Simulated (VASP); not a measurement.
# ZrAs (P6mm) in VASP: further runs, part 2 of 2

VASP 6.6.1. The steps go on from the part before.

## Step 3: Single point, r2SCAN

Contents of POSCAR:

```
ZrAs
1.0
    2.9485508000      0.0000000000      0.0000000000
   -1.4742754000      2.5535199000      0.0000000000
    0.0000000000      0.0000000000      5.8100822700
Zr As
1 1
Direct
    0.0000000000      0.0000000000      0.3886288900
    0.0000000000      0.0000000000      0.9860846100
```

Contents of INCAR.step1:

```
ALGO     = Normal         # electronic algorithm
EDIFF    = 1E-5           # SCF threshold, eV
ENCUT    = 550            # plane-wave cutoff, eV
GGA      = PE             # functional
GGA_COMPAT= F            
ISMEAR   = -1             # smearing method
LASPH    = T              # aspherical terms in the spheres
LCHARG   = F              # write CHGCAR
LREAL    = F              # projectors in reciprocal space
LWAVE    = T              # write WAVECAR
NBANDS   = 16             # bands
NELM     = 120            # most SCF steps
PREC     = Accurate       # precision mode
SIGMA    = 0.05           # smearing width, eV
```

Contents of INCAR.step2:

```
ALGO     = Normal         # electronic algorithm
EDIFF    = 1E-6           # SCF threshold, eV
ENCUT    = 550            # plane-wave cutoff, eV
GGA_COMPAT= F            
ISIF     = 2              # what is computed and relaxed
ISMEAR   = -1             # smearing method
ISTART   = 1            
LASPH    = T              # aspherical terms in the spheres
LCHARG   = F              # write CHGCAR
LMIXTAU  = T            
LREAL    = F              # projectors in reciprocal space
LWAVE    = F              # write WAVECAR
METAGGA  = R2SCAN         # meta-GGA
NBANDS   = 16             # bands
NELM     = 120            # most SCF steps
PREC     = Accurate       # precision mode
SIGMA    = 0.05           # smearing width, eV
```

Contents of KPOINTS:

```
k-points
0
Gamma
  10 10 5
```

Potentials or basis: VASP PAW PBE potentials, release 64 (Zr_sv, As).

Launch:

```
> cat potpaw_PBE.64/Zr_sv/POTCAR potpaw_PBE.64/As/POTCAR > POTCAR
> cp INCAR.step1 INCAR
> mpirun -np 1 vasp_std > vasp.out
> cp INCAR.step2 INCAR
> mpirun -np 1 vasp_std > vasp.out
```

Wall time 2.3 min (1 thread of Intel Xeon 8481C, shared host); peak memory 0.19 GiB.

It converged, with:

| Quantity | Value |
| --- | --- |
| Free energy | -35.7567 eV |
| Pressure | 16.2 GPa |
| Largest force | 4.869 eV/Å |
| Band gap on the k mesh | zero (an odd number of electrons rules out a gap without spin polarisation) |

Forces on the atoms (eV/Å):
```
Zr   0.000  0.000  4.869
As   0.000  0.000 -4.869
```

Stress tensor (GPa, compression positive):
```
10.67  0.00  0.00
 0.00 10.67  0.00
 0.00  0.00 27.13
```

Levels at points of the mesh, in eV from the Fermi level:
```tsv
k point	band 4	band 5	band 6	band 7	band 8	band 9	band 10	band 11	band 12	band 13
(0.00, 0.00, 0.00)	-26.82	-14.11	-4.24	-3.80	0.56	1.43	1.43	3.74	3.74	6.67
(0.50, 0.00, 0.00)	-27.19	-10.16	-6.15	-2.78	-1.26	-0.83	1.54	3.65	4.35	4.40
```

Caveat: the stress differs along the axes, from 11 to 27 GPa; the PAW data sets were made with another functional, which shifts forces and pressure a little; an odd number of electrons without spin polarisation forces a metal; a magnetic or distorted state may lie lower.

## Step 4: Relaxation of cell and atoms, revPBE+D4

Contents of INCAR:

```
SYSTEM = ZrAs
PREC     = Accurate       ! precision mode
ENCUT    = 500            ! plane-wave cutoff, eV
EDIFF    = 1E-7           ! SCF threshold, eV
ISMEAR   = -1             ! smearing method
SIGMA    = 0.05           ! smearing width, eV
LREAL    = .FALSE.        ! projectors in reciprocal space
LASPH    = .TRUE.         ! aspherical terms in the spheres
NELM     = 120            ! most SCF steps
ALGO     = Normal         ! electronic algorithm
ISIF     = 3              ! what is computed and relaxed
LWAVE    = .FALSE.        ! write WAVECAR
LCHARG   = .FALSE.        ! write CHGCAR
GGA      = RE             ! functional
IVDW     = 13             ! dispersion correction
IBRION   = 2              ! ionic algorithm
NSW      = 60             ! ionic steps
EDIFFG   = -0.01          ! ionic threshold
GGA_COMPAT= .FALSE.      
NELMIN   = 4
```

Contents of KPOINTS:

```
regular mesh
0
G
  10 10 5
  0 0 0
```

POSCAR is that of step 3.

Launch:

```
> cat potpaw_PBE.64/Zr_sv/POTCAR potpaw_PBE.64/As/POTCAR > POTCAR
> mpirun -np 1 vasp_std > vasp.out
```

Wall time 5.5 min (1 thread of Intel Xeon (Emerald Rapids), shared host); peak memory 0.19 GiB.

Results (log left out):

```
Free energy                           : -13.1498 eV
Relaxed volume                        : 22.00 Å³/atom
Relaxed cell                          : a = 3.075 Å, b = 3.075 Å, c = 5.375 Å, α = 90.00°, β = 90.00°, γ = 120.00°
Space group after relaxing (to 0.1 Å) : P6/mmm (No. 191)
Energy gained by relaxing             : 615.9 meV/atom
Ionic steps                           : 17
Pressure after relaxing               : 0.0 GPa
Largest force after relaxing          : 0.004 eV/Å
Band gap on the k mesh                : zero (an odd number of electrons rules out a gap without spin polarisation)
Dispersion energy per atom            : -0.513 eV
```

Forces in eV/Å, atoms in the order of the input:
```
Zr   0.000  0.000  0.004
As   0.000  0.000 -0.004
```

The path:
```csv
step,energy change (eV),largest force (eV/Å),pressure (GPa),volume (Å³)
1,0.0000,5.0462,14.19,43.75
2,0.0439,0.1543,-11.19,56.94
3,-0.6305,0.4578,-4.22,48.73
4,-0.6434,0.6504,-3.22,48.20
5,-0.6474,0.8902,-2.04,47.64
6,-0.8607,1.1338,-2.37,46.44
7,-1.0234,0.2515,7.94,42.37
8,-1.0740,1.4395,-0.64,44.92
9,-1.1712,1.1369,1.98,43.68
10,-1.2005,0.5922,1.30,43.97
11,-1.2166,0.0593,1.23,43.86
12,-1.2301,0.1054,-0.83,44.43
13,-1.2308,0.0985,-0.47,44.32
14,-1.2317,0.0458,-0.13,44.10
15,-1.2319,0.0164,0.06,43.99
16,-1.2319,0.0146,0.07,43.98
17,-1.2319,0.0043,0.00,44.01
```

Final structure:
```
CELL_PARAMETERS angstrom
3.07474 0.00000 0.00000
-1.53737 2.66280 0.00000
0.00000 0.00000 5.37508
ATOMIC_POSITIONS crystal
Zr 0.00000 0.00000 0.43732
As 0.00000 0.00000 0.93739
```

Levels at points of the mesh, in eV from the Fermi level:
| k point | band 6 | band 7 | band 8 | band 9 | band 10 | band 11 |
| --- | --- | --- | --- | --- | --- | --- |
| (0.00, 0.00, 0.00) | -3.73 | -3.52 | 1.17 | 1.17 | 1.96 | 3.67 |
| (0.50, 0.00, 0.00) | -5.04 | -2.30 | -1.61 | -0.71 | 1.84 | 2.62 |

Caveat: the PAW data sets were made with another functional, which shifts forces and pressure a little; an odd number of electrons without spin polarisation forces a metal; a magnetic or distorted state may lie lower.

## Step 5: Single point, LDA, non-collinear spin, zero start, spin-orbit coupling

Contents of INCAR:

```
SYSTEM = ZrAs
ALGO = Normal
EDIFF = 1E-6
ENCUT = 500
GGA_COMPAT = .FALSE.
ISIF = 2
ISMEAR = -1
LASPH = .TRUE.
LCHARG = .FALSE.
LMAXMIX = 4
LNONCOLLINEAR = .TRUE.
LORBIT = 11
LORBMOM = .TRUE.
LREAL = .FALSE.
LSORBIT = .TRUE.
LWAVE = .FALSE.
MAGMOM = 0 0 0 0 0 0
NBANDS = 29
NELM = 200
PREC = Accurate
SIGMA = 0.05
```

Contents of KPOINTS:

```
k-points
0
G
  7 7 4
  0 0 0
```

POSCAR is that of step 4.

Potentials or basis: VASP PAW LDA potentials, release 64 (Zr_sv, As).

Launch:

```
> cat potpaw_LDA.64/Zr_sv/POTCAR potpaw_LDA.64/As/POTCAR > POTCAR
> mpirun -np 1 vasp_ncl > vasp.out
```

It took 59 s on 1 thread of Intel Xeon (Emerald Rapids), shared host; peak memory 0.24 GiB.

It converged, with:

```yaml
Free_energy: -13.3126 eV
Pressure: 9.3 GPa
Largest_force: 4.274 eV/Å
Net_moment: 0.00 μB per cell
Valence_electrons_inside_the_program's_atomic_spheres: Zr 10.17; As 2.78
```

Forces in eV/Å, atoms in the order of the input:
```
Zr   0.000  0.000  4.274
As   0.000  0.000 -4.274
```

Stress tensor (GPa, compression positive):
```
 4.73  0.00  0.00
 0.00  4.73  0.00
 0.00  0.00 18.39
```

Moments on the atoms (μB; x, y, z):
```
Zr  0.00 0.00 0.00
As  0.00 0.00 0.00
```

Caveat: the stress differs along the axes, from 5 to 18 GPa; forces of over 1 eV/Å act on the atoms, so gaps and moduli don't describe the material at rest.

## Step 6: Single point, RPBE

Contents of INCAR:

```
SYSTEM = ZrAs
ALGO = Normal
EDIFF = 1E-6
ENCUT = 500
GGA = RP
GGA_COMPAT = .FALSE.
ISIF = 2
ISMEAR = -1
LASPH = .TRUE.
LCHARG = .FALSE.
LREAL = .FALSE.
LWAVE = .FALSE.
NBANDS = 16
NELM = 120
PREC = Accurate
SIGMA = 0.05
```

Contents of KPOINTS:

```
k-points
0
G
  10 10 5
  0 0 0
```

POSCAR is that of step 5.

Potentials or basis: VASP PAW PBE potentials, release 64 (Zr_sv, As).

Launch:

```
> cat potpaw_PBE.64/Zr_sv/POTCAR potpaw_PBE.64/As/POTCAR > POTCAR
> mpirun -np 1 vasp_std > vasp.out
```

Wall time 19 s (1 thread of Intel Xeon 8481C, shared host); peak memory 0.18 GiB.

The run converged. Its results:

| Property | Result |
| --- | --- |
| Free energy | -10.7368 eV |
| Pressure | 18.1 GPa |
| Largest force | 5.041 eV/Å |
| Band gap on the k mesh | zero (an odd number of electrons rules out a gap without spin polarisation) |

Forces on the atoms (eV/Å):
```
Zr   0.000  0.000  5.041
As   0.000  0.000 -5.041
```

Stress tensor (GPa, compression positive):
```
11.77  0.00  0.00
 0.00 11.77  0.00
 0.00  0.00 30.85
```

Levels at points of the mesh, in eV from the Fermi level:
```tsv
k point	band 7	band 8	band 9	band 10	band 11	band 12
(0.00, 0.00, 0.00)	-3.52	0.45	1.33	1.33	3.52	3.52
(0.50, 0.00, 0.00)	-2.60	-1.31	-0.64	1.46	3.45	4.16
```

Caveat: the stress differs along the axes, from 12 to 31 GPa; the PAW data sets were made with another functional, which shifts forces and pressure a little; an odd number of electrons without spin polarisation forces a metal; a magnetic or distorted state may lie lower.

## Step 7: Overview

```tsv
task	level	potentials or basis	spin	cell	k mesh	cutoff (eV)	smearing	gap on the mesh (eV)	pressure (GPa)	largest force (eV/Å)
single point	PBE	VASP PAW PBE potentials, release 64 (Zr_sv, As)	off	as given	10 × 10 × 5	500	gaussian 0.011 eV	none	16.3	4.91
single point	r2SCAN	VASP PAW PBE potentials, release 64 (Zr_sv, As)	off	as given	10 × 10 × 5	550	fermi-dirac 0.05 eV	none	16.2	4.87
relaxation of cell and atoms	revPBE+D4	VASP PAW PBE potentials, release 64 (Zr_sv, As)	off	relaxed	10 × 10 × 5	500	fermi-dirac 0.05 eV	none	0.0	-
single point	LDA	VASP PAW LDA potentials, release 64 (Zr_sv, As)	non-collinear, zero start, SOC	as given	7 × 7 × 4	500	fermi-dirac 0.05 eV	-	9.3	4.27
single point	RPBE	VASP PAW PBE potentials, release 64 (Zr_sv, As)	off	as given	10 × 10 × 5	500	fermi-dirac 0.05 eV	none	18.1	5.04
```

Caveats: an odd number of electrons without spin polarisation forces a metal (at least some runs); a magnetic or distorted state may lie lower (at least some runs); the PAW data sets were made with another functional, which shifts forces and pressure a little (at least some runs); the stress differs along the axes, from 10 to 29 GPa (at least some runs); the stress differs along the axes, from 11 to 27 GPa (at least some runs); the stress differs along the axes, from 5 to 18 GPa (at least some runs); forces of over 1 eV/Å act on the atoms, so gaps and moduli don't describe the material at rest (at least some runs).

Absolute energies hang on the potentials; compare differences alone.
